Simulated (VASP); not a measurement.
# W2O3 (R-3c) in VASP: further runs

Runs on W2O3. Level: PBE. Tasks: single point.

Everything below comes from runs of VASP 6.6.1. Logs are shortened: lines on timing, memory, paths and dates and some standing lists are left out, and cuts for length are marked.

## Step 1: The cell of the first run

It takes space group R-3c (No. 167, trigonal). Conventional cell: a = 5.208 Å, b = 5.208 Å, c = 14.218 Å, α = 90.00°, β = 90.00°, γ = 120.00°. W (site symmetry 3) has 6 O at 2.03 to 2.16 Å within 2.7 Å. O (site symmetry 2) has 4 W at 2.03 to 2.16 Å and 8 O at 2.76 to 2.98 Å within 3.0 Å.

## Step 2: Single point, PBE

Contents of INCAR:

```
SYSTEM = W2O3
  PREC = Accurate
  ENCUT = 910
  EDIFF = 1E-6
  ISMEAR = 0
  SIGMA = 0.1
  LREAL = .False.
  LASPH = .True.
  NELM = 120
  ALGO = Normal
  ISIF = 2
  LWAVE = .False.
  LCHARG = .False.
  GGA = PE
  NBANDS = 57
  GGA_COMPAT = .False.
```

Contents of KPOINTS:

```
Automatic mesh
0
Gamma
  6 6 6
  0 0 0
```

Contents of POSCAR:

```
W2O3
1.0
    2.6038430730      1.5033294991      4.7393854135
   -2.6038430730      1.5033294991      4.7393854135
    0.0000000000     -3.0066589983      4.7393854135
W O
4 6
Direct
    0.8521800000      0.8521800000      0.8521800000
    0.6478200000      0.6478200000      0.6478200000
    0.1478200000      0.1478200000      0.1478200000
    0.3521800000      0.3521800000      0.3521800000
    0.0562500000      0.4437500000      0.7500000000
    0.7500000000      0.0562500000      0.4437500000
    0.4437500000      0.7500000000      0.0562500000
    0.9437500000      0.5562500000      0.2500000000
    0.2500000000      0.9437500000      0.5562500000
    0.5562500000      0.2500000000      0.9437500000
```

Potentials or basis: VASP PAW PBE potentials, release 64 (W_sv, O_h).

Command:

```console
$ cat potpaw_PBE.64/W_sv/POTCAR potpaw_PBE.64/O_h/POTCAR > POTCAR
$ mpirun -np 1 vasp_std > vasp.out
```

OUTCAR:

```text
SYSTEM = W2O3
   PREC = Accurate
   ENCUT = 910
   EDIFF = 1E-6
   ISMEAR = 0
   LREAL = .False.
   LASPH = .True.
   NELM = 120
   ISIF = 2
   GGA = PE

 ion  position               nearest neighbor table
   1  0.852  0.852  0.852-  10 2.03   9 2.03   8 2.03   7 2.16   5 2.16   6 2.16   2 2.91   3 3.05
                             3 3.05   3 3.05
   2  0.648  0.648  0.648-   9 2.03  10 2.03   8 2.03   6 2.16   5 2.16   7 2.16   1 2.91   4 3.05
                             4 3.05   4 3.05
   3  0.148  0.148  0.148-   7 2.03   6 2.03   5 2.03  10 2.16   8 2.16   9 2.16   4 2.91   1 3.05
                             1 3.05   1 3.05
   4  0.352  0.352  0.352-   6 2.03   7 2.03   5 2.03   9 2.16   8 2.16  10 2.16   3 2.91   2 3.05
                             2 3.05   2 3.05
   5  0.056  0.444  0.750-   3 2.03   4 2.03   1 2.16   2 2.16
   6  0.750  0.056  0.444-   4 2.03   3 2.03   2 2.16   1 2.16
   7  0.444  0.750  0.056-   3 2.03   4 2.03   1 2.16   2 2.16
   8  0.944  0.556  0.250-   1 2.03   2 2.03   3 2.16   4 2.16
   9  0.250  0.944  0.556-   2 2.03   1 2.03   4 2.16   3 2.16
  10  0.556  0.250  0.944-   1 2.03   2 2.03   3 2.16   4 2.16

  LATTYP: Found a trigonal (rhomboedric) cell.
 ALAT       =     5.6126439785
 COS(alpha) =     0.5695481095

  Lattice vectors:

 A1 = (   2.6038430730,   1.5033294991,   4.7393854135)
 A2 = (  -2.6038430730,   1.5033294991,   4.7393854135)
 A3 = (   0.0000000000,  -3.0066589983,   4.7393854135)

Analysis of symmetry for initial positions (statically):
=====================================================================
 Subroutine PRICEL returns:
 Original cell was already a primitive cell.

 Routine SETGRP: Setting up the symmetry group for a
 trigonal (rhombohedral) supercell.

 Subroutine GETGRP returns: Found 12 space group operations
 (whereof  6 operations were pure point group operations)
 out of a pool of 12 trial point group operations.

The static configuration has the point symmetry S_6 .
 The point group associated with its full space group is D_3d.

Analysis of symmetry for dynamics (positions and initial velocities):
=====================================================================
 Subroutine PRICEL returns:
 Original cell was already a primitive cell.

 Routine SETGRP: Setting up the symmetry group for a
 trigonal (rhombohedral) supercell.

 Subroutine GETGRP returns: Found 12 space group operations
 (whereof  6 operations were pure point group operations)
 out of a pool of 12 trial point group operations.

The dynamic configuration has the point symmetry S_6 .
 The point group associated with its full space group is D_3d.

 Subroutine INISYM returns: Found 12 space group operations
 (whereof  6 operations are pure point group operations),
 and found     1 'primitive' translations

----------------------------------------------------------------------------------------

                                     Primitive cell

  volume of cell :     111.3121

  direct lattice vectors                    reciprocal lattice vectors
     2.603843073  1.503329499  4.739385413     0.192023861  0.110865028  0.070332607
    -2.603843073  1.503329499  4.739385413    -0.192023861  0.110865028  0.070332607
     0.000000000 -3.006658998  4.739385413     0.000000000 -0.221730056  0.070332607

  length of vectors
     5.612643978  5.612643978  5.612643979     0.232617483  0.232617483  0.232617483

  position of ions in fractional coordinates (direct lattice)
     0.852180000  0.852180000  0.852180000
     0.647820000  0.647820000  0.647820000
     0.147820000  0.147820000  0.147820000
     0.352180000  0.352180000  0.352180000
     0.056250000  0.443750000  0.750000000
     0.750000000  0.056250000  0.443750000
     0.443750000  0.750000000  0.056250000
     0.943750000  0.556250000  0.250000000
     0.250000000  0.943750000  0.556250000
     0.556250000  0.250000000  0.943750000

  ion indices of the primitive-cell ions
   primitive index   ion index
                 1           1
                 2           2
                 3           3
                 4           4
                 5           5
                 6           6
                 7           7
                 8           8
                 9           9
                10          10

----------------------------------------------------------------------------------------

 KPOINTS: Automatic mesh

Automatic generation of k-mesh.
 Grid dimensions read from file:
 generate k-points for:    6    6    6

 Generating k-lattice:

  Cartesian coordinates                     Fractional coordinates (reciprocal lattice)
     0.032003977  0.018477505  0.011722101     0.166666667  0.000000000  0.000000000
    -0.032003977  0.018477505  0.011722101     0.000000000  0.166666667  0.000000000
     0.000000000 -0.036955009  0.011722101     0.000000000  0.000000000  0.166666667

  Length of vectors
     0.038769580  0.038769580  0.038769580

  Shift w.r.t. Gamma in fractional coordinates (k-lattice)
     0.000000000  0.000000000  0.000000000

 Subroutine IBZKPT returns following result:
 ===========================================

 Found     32 irreducible k-points:

 Following reciprocal coordinates:
            Coordinates               Weight
  0.000000  0.000000  0.000000      1.000000
  0.166667  0.000000  0.000000      6.000000
  0.333333  0.000000  0.000000      6.000000
  0.500000 -0.000000  0.000000      3.000000
  0.166667  0.166667  0.000000      6.000000
  0.333333  0.166667  0.000000     12.000000
[... 16 lines left out ...]
  0.500000  0.500000  0.166667      6.000000
 -0.333333  0.500000  0.166667     12.000000
 [... further k-points ...]
   k-points           NKPTS =     32   k-points in BZ     NKDIM =     32   number of bands    NBANDS=     57
   number of dos      NEDOS =    301   number of ions     NIONS =     10
   total plane-waves  NPLWV = 175616
   dimension x,y,z NGX =    56 NGY =   56 NGZ =   56
   dimension x,y,z NGXF=   112 NGYF=  112 NGZF=  112
   ions per type =               4   6
   NGX,Y,Z   is equivalent  to a cutoff of  16.59, 16.59, 16.59 a.u.
   NGXF,Y,Z  is equivalent  to a cutoff of  33.17, 33.17, 33.17 a.u.
 SYSTEM =  W2O3
   PREC   = accura    normal or accurate (medium, high low for compatibility)
   ISTART =      0    job   : 0-new  1-cont  2-samecut
   ICHARG =      2    charge: 1-file 2-atom 10-const
   ISPIN  =      1    spin polarized calculation?
   LNONCOLLINEAR =      F non collinear calculations
   LSORBIT =      F    spin-orbit coupling
   LASPH  =      T    aspherical Exc in radial PAW
   ENCUT  =  910.0 eV  66.88 Ry    8.18 a.u.  13.81 13.81 13.81*2*pi/ulx,y,z
   NELM   =    120;   NELMIN=  2; NELMDL= -5     # of ELM steps
   EDIFF  = 0.1E-05   stopping-criterion for ELM
   LREAL  =      F    real-space projection
   EDIFFG = 0.1E-04   stopping-criterion for IOM
   NSW    =      0    number of steps for IOM
   IBRION =     -1    ionic relax: 0-MD 1-quasi-New 2-CG
   NFREE  =      0    steps in history (QN), initial steepest desc. (CG)
   ISIF   =      2    stress and relaxation
   ISYM   =      2    0-nonsym 1-usesym 2-fastsym
   POTIM  = 0.5000    time-step for ionic-motion
   TEBEG  =    0.0;   TEEND  =   0.0 temperature during run
   PSTRESS=    0.0 pullay stress
   NELECT =      92.0000    total number of electrons
   NUPDOWN=      -1.0000    fix difference up-down
   EMIN   =  10.00;   EMAX   =-10.00  energy-range for DOS
   EFERMI =   0.00;   METHOD = LEGACY
   ISMEAR =     0;   SIGMA  =   0.10  broadening in eV -4-tet -1-fermi 0-gaus
   EFERMI_NEDOS =   21; number of points for ismear=-14 and -15
   IALGO  =     38    algorithm
   IMIX   =      4    mixing-type and parameters
     AMIX     =   0.40;   BMIX     =  1.00
     AMIX_MAG =   1.60;   BMIX_MAG =  1.00
  volume/ion in A,a.u.               =      11.13        75.12
  Fermi-wavevector in a.u.,A,eV,Ry     =   1.536349  2.903280 32.114780  2.360370
  Thomas-Fermi vector in A             =   2.643011
   LORBIT       =      0    0 simple, 1 ext, 2 COOP (PROOUT), +10 PAW based schemes
   GGA     = PE    functional components
   LHFCALC =     F    Hartree Fock is set to
   AEXX    =    0.0000 exact exchange contribution
   IVDW    =     0    specifies the selected vdW correction
   LEPSILON=     F    determine dielectric tensor
   LRPA    =     F    only Hartree local field effects (RPA)
 non-spin polarized calculation
 Gauss-broadening in eV      SIGMA  =   0.10
  energy-cutoff  :      910.00
  volume of cell :      111.31
 maximum number of plane-waves:      7008
   NGX = 27   NGY = 27   NGZ = 27

 number of electron      92.0000000 magnetization

 Free energy of the ion-electron system (eV)
  ---------------------------------------------------
  ext. energy  EPLUGINS =         0.00000000
  ---------------------------------------------------
  free energy    TOTEN  =       -90.40872587 eV

  energy without entropy =      -90.36589268  energy(sigma->0) =      -90.38730927

 E-fermi :  10.4271     XC(G=0): -12.4780

 val. band max:       10.4019151617   @ k =  -0.1667   0.1667   0.0000
 cond. band min:      10.4388928756   @ k =   0.3333   0.3333   0.1667
 fundamental gap:      0.0369777139
 Fermi energy:        10.4271434015

 k-point     1 :       0.0000    0.0000    0.0000
  band No.  band energies     occupation
      1     -65.0532      2.00000
      2     -65.0329      2.00000
      3     -65.0274      2.00000
      4     -65.0110      2.00000
      5     -29.6116      2.00000
      6     -29.5347      2.00000
[... 49 lines left out ...]
     56      13.5931      0.00000
     57      13.5931      0.00000

 k-point     2 :       0.1667    0.0000    0.0000
  band No.  band energies     occupation
      1     -65.0514      2.00000
      2     -65.0323      2.00000
      3     -65.0282      2.00000
      4     -65.0126      2.00000
      5     -29.6124      2.00000
      6     -29.5319      2.00000
[... 1314 lines left out ...]
      1     -65.0408      2.00000
      2     -65.0370      2.00000
      3     -65.0249      2.00000
      4     -65.0218      2.00000
      5     -29.5935      2.00000
      6     -29.5708      2.00000
[... 49 lines left out ...]
     56      13.4828      0.00000
     57      13.8249      0.00000

 [... further k-points ...]

------------------------ aborting loop because EDIFF is reached ----------------------------------------

  FORCE on cell =-STRESS in cart. coord.  units (eV):
  Direction    XX          YY          ZZ          XY          YZ          ZX
  --------------------------------------------------------------------------------------
  -------------------------------------------------------------------------------------
  Total        3.6664509      3.6664509     12.2271297     -0.0000000     -0.0000000      0.0000000
  in kB       52.7732920     52.7732920    175.9919637     -0.0000000     -0.0000000      0.0000000
  external PRESSURE =      93.8461826 kB  Pullay stress =       0.0000000 kB

 VOLUME and BASIS-vectors are now :
 -----------------------------------------------------------------------------
  energy-cutoff  :      910.00
  volume of cell :      111.31
      direct lattice vectors                 reciprocal lattice vectors
     2.603843073  1.503329499  4.739385413     0.192023861  0.110865028  0.070332607
    -2.603843073  1.503329499  4.739385413    -0.192023861  0.110865028  0.070332607
     0.000000000 -3.006658998  4.739385413     0.000000000 -0.221730056  0.070332607

 POSITION                                       TOTAL-FORCE (eV/Angst)
 -----------------------------------------------------------------------------------
      0.00000     -0.00000     12.11643        -0.000000      0.000000     -2.544768
      0.00000     -0.00000      9.21081        -0.000000     -0.000000      2.544768
      0.00000     -0.00000      2.10173        -0.000000     -0.000000      2.544768
      0.00000     -0.00000      5.00735        -0.000000      0.000000     -2.544768
     -1.00899     -1.50333      5.92423         1.099133      0.000000     -0.000000
      1.80642     -0.12215      5.92423        -0.549567      0.951877     -0.000000
     -0.79743      1.62548      5.92423        -0.549567     -0.951877     -0.000000
      1.00899      1.50333      8.29392        -1.099133      0.000000     -0.000000
     -1.80642      0.12215      8.29392         0.549567     -0.951877     -0.000000
      0.79743     -1.62548      8.29392         0.549567      0.951877     -0.000000
 -----------------------------------------------------------------------------------
    total drift:                                0.000000     -0.000000     -0.000000

  FREE ENERGIE OF THE ION-ELECTRON SYSTEM (eV)
  ---------------------------------------------------
  free  energy   TOTEN  =       -90.4087258680 eV

  energy  without entropy=      -90.3658926810  energy(sigma->0) =      -90.38730927
```

It took 17 min on 1 thread of Intel Xeon Platinum 8259CL at 2.50GHz (Skylake/Cascade Lake), shared host; peak memory 0.6 GiB.

Results:

```
Free energy            : -90.4087 eV
Pressure               : 9.4 GPa
Largest force          : 2.545 eV/Å
Band gap on the k mesh : zero (bands 46 and 47 overlap by 0.41 eV)
```

Forces in eV/Å, atoms in the order of the input:
```
W    0.000  0.000 -2.545
W    0.000  0.000  2.545
W    0.000  0.000  2.545
W    0.000  0.000 -2.545
O    1.099  0.000  0.000
O   -0.550  0.952  0.000
O   -0.550 -0.952  0.000
O   -1.099  0.000  0.000
O    0.550 -0.952  0.000
O    0.550  0.952  0.000
```

Caveat: the cutoff is under 1.25 times the usual one of these potentials, so pressure, stress and relaxed cells hold a basis-set (Pulay) error; the cell stands under pressure; spin-orbit coupling is left out, which moves the levels of the heavy elements; forces of over 1 eV/Å act on the atoms, so gaps and moduli don't describe the material at rest.

(Part 1 of 2 ends here.)
